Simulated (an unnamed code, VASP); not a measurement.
## Ti4S8N in VASP and in the unnamed code

```
CELL_PARAMETERS angstrom
6.82000 0.00000 0.00000
-3.41000 5.90629 0.00000
0.00000 0.00000 14.90000
ATOMIC_POSITIONS crystal
Ti 0.99751 0.00418 0.15972
Ti 0.05311 0.51569 0.16233
Ti 0.50949 0.03910 0.18065
Ti 0.54736 0.50990 0.15075
S 0.27970 0.06204 0.30290
S 0.18462 0.34306 0.06314
S 0.36104 0.66954 0.25546
S 0.20139 0.86051 0.07541
S 0.86724 0.18731 0.26189
S 0.69568 0.33876 0.06169
S 0.84502 0.66734 0.25862
S 0.69248 0.86471 0.06854
N 0.41528 0.25989 0.23110
```

Alike in both runs: functional PBE; k mesh 2 × 2 × 1; occupations fermi-dirac, width 0.05 eV; no spin polarisation.

The unnamed code relaxed the structure, and its values are those at the end. VASP's run is a single point on that final structure, the one shown.

|  | VASP | unnamed code |
| --- | --- | --- |
| version | VASP 6.6.1 | unnamed code |
| potentials or method | VASP PAW PBE potentials, release 64 (Ti_sv, S, N) | scalar-relativistic, plane waves, PAW |
| plane-wave cutoff (eV) | 520 | 420 |
| valence electrons in the cell | 101 | 101 |

The unnamed code gave:

| Quantity | Value |
| --- | --- |
| rms of the force components (eV/Å) | 0.017 |

Q: Estimate VASP's values.

A: rms of the force components (eV/Å): 0.036.

The functional is the same, so the differences come from potentials, cutoffs and numerics.

Caveats: the k mesh is coarse (spacing up to 0.53 Å⁻¹), so the values aren't converged.

How long it took:

- unnamed code: 137 s of wall time on 1 thread of an Arm Neoverse V2, started by `dft run input.yaml --threads 1 --pin off --max-ram 3072MiB --backend cpu --events-out ev --progress --plain --runs-dir out`.

Each time is that of a single run on a shared host, so it is rough. The unnamed code's time covers its whole relaxation, of 22 steps. The unnamed code was a development build.
